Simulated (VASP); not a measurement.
Ti2BN:

```
Ti B N
1.0
     2.79006    0.00000    0.00000
     0.00000    2.79006    0.00000
     0.00000    0.00000    6.07629
Ti B N
2 1 1
Direct
  0.50000 0.50000 0.21628
  0.50000 0.50000 0.78372
  0.00000 0.00000 0.50000
  0.00000 0.00000 0.00000
```

The cell was built by a generator and needn't be a form met in nature.

```yaml
Program: VASP 6.6.1
Task: relaxation of cell and atoms
Functional: PBE
Potentials_or_basis: VASP PAW PBE potentials, release 64 (Ti_sv, B, N)
Cutoff: 520 eV
k_mesh: 6 × 6 × 3
Occupations: gaussian, width 0.15 eV
Spin: no spin polarisation
```

At the start: pressure -24.3 GPa; volume 11.83 Å³/atom.

Question: Where does the relaxation end?

Answer: Over 7 steps the energy falls by 177.5 meV/atom and the volume is 10.01 Å³/atom (-15.4 %); space group P4/mmm (No. 123, to 0.05 Å).

The path:
```csv
step,energy change (eV),largest force (eV/Å),pressure (GPa),volume (Å³)
1,0.0000,0.6754,-24.33,47.30
2,-0.3583,0.5098,28.65,36.01
3,-0.6926,0.6201,1.17,40.10
4,-0.7055,0.1642,-0.76,40.24
5,-0.7088,0.0711,-0.63,40.20
6,-0.7088,0.0774,-0.53,40.19
7,-0.7101,0.0308,-0.11,40.04
```

Final structure:
```
Ti B N
1.0
     2.60938    0.00000    0.00000
     0.00000    2.60938    0.00000
     0.00000    0.00000    5.88037
Ti B N
2 1 1
Direct
  0.50000 0.50000 0.22374
  0.50000 0.50000 0.77626
  0.00000 0.00000 0.50000
  0.00000 0.00000 0.00000
```

Caveat: the k mesh is coarse (spacing up to 0.38 Å⁻¹), so the values aren't converged; the volume moved by over 15 % at a fixed basis, so the end points are rough; the relaxation stopped at a loose force limit of 0.08 eV/Å, so its end isn't a converged minimum.

Timing: the PBE cell relaxation behind this (4 atoms in its input) needed 70 s on one MPI rank of Intel Xeon Platinum 8559C (Emerald Rapids). Launch command: `mpirun -np 1 vasp_std > vasp.out`. The host was shared, so the time is rough.
